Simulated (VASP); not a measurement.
Consider the following.

```
Li2Se
1.0
    0.00000     2.98545     2.98545
    2.98545     0.00000     2.98545
    2.98545     2.98545     0.00000
Li Se
2 1
Direct
  0.25000   0.25000   0.25000
  0.75000   0.75000   0.75000
  0.00000   0.00000   0.00000
```

Level of theory: r2SCAN meta-GGA, VASP's PBE PAW potentials (set 64) (plane waves; VASP). Numerical set-up: 520 eV cut-off, 8×8×8 Γ-centred mesh, Gaussian smearing of 0.010 eV, potentials Li_sv Se.

Question: Estimate the energy per atom (σ→0), band gap (on the k-mesh) with the smallest direct gap where there is one.

Answer: 
The band gap (on the k-mesh) is 3.45 eV. The smallest direct gap (on the k-mesh) comes out as 4.22 eV and the energy per atom (σ→0) is -7812 meV/atom.

Only differences to runs with the same potentials and settings are physical.

The compound is Li2Se in the antifluorite structure. It was relaxed first.
